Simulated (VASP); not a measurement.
Consider the following.

```xyz
5
Lattice="4.8314 0.0000 0.0000 -2.4157 4.1841 0.0000 0.0000 0.0000 8.1589" Properties=species:S:1:pos:R:3 pbc="T T T"
Ba     0.0000     0.0000     0.0000
Cd     2.4157     1.3947     5.1633
Cd     0.0000     2.7894     2.9956
Sb     2.4157     1.3947     2.1653
Sb     0.0000     2.7894     5.9936
```

These are PBE GGA, VASP's PBE PAW potentials (set 64) (plane waves; VASP) values and carry that method's errors. Numerical set-up: 400 eV cut-off, 7×7×4 Γ-centred mesh, first-order Methfessel-Paxton smearing of 0.10 eV, potentials Ba_sv Cd Sb.

Give the force on each atom (eV/Å).

```json
[
 {"atom": "Ba1", "Fx": "0.000", "Fy": "0.000", "Fz": "0.000"},
 {"atom": "Cd2", "Fx": "0.000", "Fy": "0.000", "Fz": "0.007"},
 {"atom": "Cd3", "Fx": "0.000", "Fy": "0.000", "Fz": "-0.007"},
 {"atom": "Sb4", "Fx": "0.000", "Fy": "0.000", "Fz": "-0.107"},
 {"atom": "Sb5", "Fx": "0.000", "Fy": "0.000", "Fz": "0.107"}
]
```

Give the stress tensor in GPa (positive for a compressed cell).

```
0.66  0.00  0.00
0.00  0.66  0.00
0.00  0.00  0.31
```
The pressure is its mean diagonal, 0.54 GPa.

The structure comes from a computed database's BaCd2Sb2 entry (P-3m1); how it stands against other phases isn't given here. The cell was not relaxed at this level.
